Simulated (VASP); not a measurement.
Consider the following.

```xyz
4
Lattice="1.6336 -2.8295 0.0000 1.6336 2.8295 0.0000 0.0000 0.0000 5.2871" Properties=species:S:1:pos:R:3 pbc="T T T"
Zn     1.6336    -0.9432     2.6534
Zn     1.6336     0.9432     0.0098
O      1.6336    -0.9432     4.6535
O      1.6336     0.9432     2.0099
```

Level of theory: optB88-vdW, VASP's PBE PAW potentials (set 64) (plane waves; VASP). Settings: 520 eV cut-off, 9×9×5 Γ-centred mesh, tetrahedra with Blöchl corrections, potentials Zn O.

The cores are frozen, which limits the accuracy of field gradients.

Give the principal components of the electric field gradient (V/Å²) and the asymmetry η at each nucleus.

```tsv
atom	Vxx	Vyy	Vzz	η
Zn1	-1.8	-1.8	3.6	0.00
Zn2	-1.8	-1.8	3.6	0.00
O3	0.3	0.3	-0.6	0.02
O4	0.3	0.3	-0.6	0.02
```

The compound is ZnO in the wurtzite structure. It was relaxed first. Every nucleus lies on a threefold axis, so η is zero by symmetry, and the 0.02 at oxygen is numerical noise.
